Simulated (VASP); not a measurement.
Computed with PBE GGA, VASP's PBE PAW potentials (set 64) (plane waves; VASP).

A VASP calculation is set up with these files.

**KPOINTS**
```
Automatic mesh
0
Gamma
8 8 8
0 0 0
```

File POSCAR:
```
MnPt3
1
    3.9231565485     0.0000000000    -0.0000000000
    0.0000000000     3.9231565485    -0.0000000000
   -0.0000000000     0.0000000000     3.9231565485
Mn Pt
1 3
Direct
  0.0000000000   0.0000000000   0.0000000000
  0.0000000000   0.5000000000   0.5000000000
  0.5000000000   0.0000000000   0.5000000000
  0.5000000000   0.5000000000   0.0000000000
```

### INCAR
```
ALGO  =  Normal
EDIFF  =  1E-6
ENCUT  =  400
GGA  =  PE
ISIF  =  2
ISMEAR  =  0
ISPIN  =  2
LASPH  =  T
LCHARG  =  F
LMAXMIX  =  6
LORBIT  =  11
LREAL  =  F
LWAVE  =  F
NELM  =  100
PREC  =  Accurate
SIGMA  =  0.05
SYSTEM  =  MnPt3
```

POTCAR, in this order: Mn_pv Pt (PBE.64 set). Program: vasp_std. The INCAR's line for the spin-polarised start is left out here.

Output

File OSZICAR:
```
       N       E                     dE             d eps       ncg     rms          rms(c)
DAV:   1     0.302634483051E+03    0.30263E+03   -0.19763E+04  4135   0.138E+03
DAV:   2    -0.138624993238E+02   -0.31650E+03   -0.30239E+03  4025   0.367E+02
DAV:   3    -0.305774283132E+02   -0.16715E+02   -0.15582E+02  4402   0.840E+01
DAV:   4    -0.309712138663E+02   -0.39379E+00   -0.38907E+00  4117   0.124E+01
DAV:   5    -0.309773762522E+02   -0.61624E-02   -0.61613E-02  4032   0.171E+00    0.235E+01
DAV:   6    -0.369980222533E+02   -0.60206E+01   -0.72325E+01  4235   0.610E+01    0.420E+01
DAV:   7    -0.285029654286E+02    0.84951E+01   -0.36030E+01  4535   0.766E+01    0.130E+01
DAV:   8    -0.285227979978E+02   -0.19833E-01   -0.23693E+00  3839   0.115E+01    0.637E+00
DAV:   9    -0.287049058642E+02   -0.18211E+00   -0.31955E-01  4654   0.467E+00    0.339E+00
DAV:  10    -0.287118949888E+02   -0.69891E-02   -0.23743E-02  3996   0.133E+00    0.150E+00
DAV:  11    -0.287102572786E+02    0.16377E-02   -0.26044E-02  4306   0.112E+00    0.643E-01
DAV:  12    -0.287126028089E+02   -0.23455E-02   -0.23435E-03  4089   0.429E-01    0.217E-01
DAV:  13    -0.287125940200E+02    0.87889E-05   -0.23822E-04  4247   0.150E-01    0.103E-01
DAV:  14    -0.287126128408E+02   -0.18821E-04   -0.69614E-05  4552   0.730E-02    0.352E-02
DAV:  15    -0.287126056415E+02    0.71992E-05   -0.31423E-05  4554   0.446E-02    0.126E-02
DAV:  16    -0.287126059814E+02   -0.33985E-06   -0.19405E-06  2652   0.147E-02
   1 F= -.28712606E+02 E0= -.28711586E+02  d E =-.203919E-02  mag=     4.1932
```

File OUTCAR:
```
------------------------ aborting loop because EDIFF is reached ----------------------------------------
  FORCE on cell =-STRESS in cart. coord.  units (eV):
  Direction    XX          YY          ZZ          XY          YZ          ZX
  --------------------------------------------------------------------------------------
  Total       -0.0735901     -0.0735901     -0.0735901      0.0000000      0.0000000     -0.0000000
  in kB       -1.9526447     -1.9526447     -1.9526447      0.0000000      0.0000000     -0.0000000
  external PRESSURE =      -1.9526447 kB  Pullay stress =       0.0000000 kB
  volume of cell :       60.38
      direct lattice vectors                 reciprocal lattice vectors
     3.923156549  0.000000000  0.000000000     0.254896787  0.000000000  0.000000000
     0.000000000  3.923156549  0.000000000     0.000000000  0.254896787  0.000000000
     0.000000000  0.000000000  3.923156549     0.000000000  0.000000000  0.254896787
 POSITION                                       TOTAL-FORCE (eV/Angst)
 -----------------------------------------------------------------------------------
      0.00000      0.00000      0.00000         0.000000      0.000000      0.000000
      0.00000      1.96158      1.96158         0.000000      0.000000      0.000000
      1.96158      0.00000      1.96158         0.000000      0.000000      0.000000
      1.96158      1.96158      0.00000         0.000000      0.000000      0.000000
 -----------------------------------------------------------------------------------
    total drift:                               -0.000000      0.000000      0.000000
  FREE ENERGIE OF THE ION-ELECTRON SYSTEM (eV)
  ---------------------------------------------------
  free  energy   TOTEN  =       -28.7126059814 eV

  energy  without entropy=      -28.7105667912  energy(sigma->0) =      -28.71158639

 total charge

# of ion       s       p       d       tot
------------------------------------------
    1        0.286   6.237   4.944  11.467
    2        0.666   0.606   8.029   9.301
    3        0.666   0.606   8.029   9.301
    4        0.666   0.606   8.029   9.301
--------------------------------------------------
tot          2.283   8.056  29.031  39.370

 magnetization (x)

# of ion       s       p       d       tot
------------------------------------------
    1        0.018   0.030   3.726   3.774
    2       -0.021  -0.036   0.156   0.100
    3       -0.021  -0.036   0.156   0.100
    4       -0.021  -0.036   0.156   0.100
--------------------------------------------------
tot         -0.044  -0.079   4.195   4.072
```
(Selected blocks of OUTCAR.)

The run has a spin-polarised start. Other spin orders were not tried in this run.

The structure comes from a computed database's MnPt3 entry (Pm-3m); how it stands against other phases isn't given here. It was relaxed first.
